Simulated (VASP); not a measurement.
Level of theory: r2SCAN+rVV10, VASP's PBE PAW potentials (set 64) (plane waves; VASP 6.6.1).

A VASP calculation is set up with these files.

**INCAR**
```
! general
SYSTEM  =Sn
PREC    =Accurate
ENCUT   =520
LREAL   =.FALSE.
LASPH   =.TRUE.

! electronic loop
EDIFF   =1E-7
NELM    =100
ALGO    =Normal
LMAXMIX =4
LMIXTAU =.TRUE.

! smearing
ISMEAR  =1
SIGMA   =0.1

! functional
METAGGA =R2SCAN
LUSE_VDW=.TRUE.
BPARAM  =11.95
CPARAM  =0.0093

! ions
ISIF    =2

! output
LWAVE   =.FALSE.
LCHARG  =.FALSE.
```

KPOINTS:
```
Automatic mesh
0
Gamma
10 10 10
0 0 0
```

File POSCAR:
```
Sn
4.525350
  0.0000000000   0.7071067940   0.7071067940
  0.7071067940   0.0000000000   0.7071067940
  0.7071067940   0.7071067940   0.0000000000
Sn
2
Cartesian
  0.7071067940   0.0000000000   0.7071067940
  0.3535533970   0.3535533970   0.3535533970
```

POTCAR, in this order: Sn_d (PBE.64 set). Program: vasp_std.

The run wrote:

### OSZICAR
```
       N       E                     dE             d eps       ncg     rms          rms(c)
DAV:   1     0.168001190045E+03    0.16800E+03   -0.15321E+04  1696   0.231E+03
DAV:   2    -0.324393231029E+02   -0.20044E+03   -0.19834E+03  1692   0.456E+02
DAV:   3    -0.521794435857E+02   -0.19740E+02   -0.19600E+02  1924   0.151E+02
DAV:   4    -0.528311228633E+02   -0.65168E+00   -0.65104E+00  1960   0.298E+01
DAV:   5    -0.528578669069E+02   -0.26744E-01   -0.26743E-01  2322   0.544E+00    0.526E+00
DAV:   6    -0.487034423100E+02    0.41544E+01   -0.14227E+00  1880   0.222E+01    0.250E+00
DAV:   7    -0.483054105856E+02    0.39803E+00   -0.52440E-01  1778   0.923E+00    0.100E+00
DAV:   8    -0.486675371813E+02   -0.36213E+00   -0.34217E-01  1702   0.612E+00    0.341E-01
DAV:   9    -0.486265723470E+02    0.40965E-01   -0.17523E-02  1762   0.126E+00    0.238E-01
DAV:  10    -0.486243583141E+02    0.22140E-02   -0.10252E-03  1798   0.348E-01    0.221E-01
DAV:  11    -0.486295045486E+02   -0.51462E-02   -0.20623E-03  1808   0.565E-01    0.101E-01
DAV:  12    -0.486370218808E+02   -0.75173E-02   -0.25792E-03  1698   0.459E-01    0.481E-02
DAV:  13    -0.486371878843E+02   -0.16600E-03   -0.52440E-05  2162   0.637E-02    0.493E-02
DAV:  14    -0.486373609615E+02   -0.17308E-03   -0.40254E-05  1692   0.718E-02    0.304E-02
DAV:  15    -0.486374239146E+02   -0.62953E-04   -0.16739E-04  1698   0.120E-01    0.103E-02
DAV:  16    -0.486375330927E+02   -0.10918E-03   -0.25596E-05  1694   0.463E-02    0.387E-03
DAV:  17    -0.486375360724E+02   -0.29797E-05   -0.28437E-06  1742   0.165E-02    0.281E-03
DAV:  18    -0.486375368766E+02   -0.80420E-06   -0.26505E-07  1354   0.525E-03    0.224E-03
DAV:  19    -0.486375369714E+02   -0.94837E-07   -0.15963E-07  1322   0.552E-03
   1 F= -.48637537E+02 E0= -.48637527E+02  d E =-.286543E-04
```

### OUTCAR
```
------------------------ aborting loop because EDIFF is reached ----------------------------------------
  FORCE on cell =-STRESS in cart. coord.  units (eV):
  Direction    XX          YY          ZZ          XY          YZ          ZX
  --------------------------------------------------------------------------------------
  Total        1.3503642      1.3503642      1.3503642      0.0000000     -0.0000000     -0.0000000
  in kB       33.0156571     33.0156571     33.0156571      0.0000000     -0.0000000     -0.0000000
  external PRESSURE =      33.0156571 kB  Pullay stress =       0.0000000 kB
  volume of cell :       65.53
      direct lattice vectors                 reciprocal lattice vectors
     0.000000000  3.199905730  3.199905730    -0.156254603  0.156254603  0.156254603
     3.199905730  0.000000000  3.199905730     0.156254603 -0.156254603  0.156254603
     3.199905730  3.199905730  0.000000000     0.156254603  0.156254603 -0.156254603
 POSITION                                       TOTAL-FORCE (eV/Angst)
 -----------------------------------------------------------------------------------
      0.00000      0.00000      0.00000         0.000000     -0.000000      0.000000
      1.59995      1.59995      1.59995        -0.000000      0.000000     -0.000000
 -----------------------------------------------------------------------------------
    total drift:                                0.000000      0.000000      0.000000
  FREE ENERGIE OF THE ION-ELECTRON SYSTEM (eV)
  ---------------------------------------------------
  free  energy   TOTEN  =       -48.6375369714 eV

  energy  without entropy=      -48.6375083171  energy(sigma->0) =      -48.63752742
```
(Selected blocks of OUTCAR.)

The compound is Sn in the diamond structure, grey tin, stable below 13 °C. This cell is one point of a volume scan, at 0.94 of the reference volume.
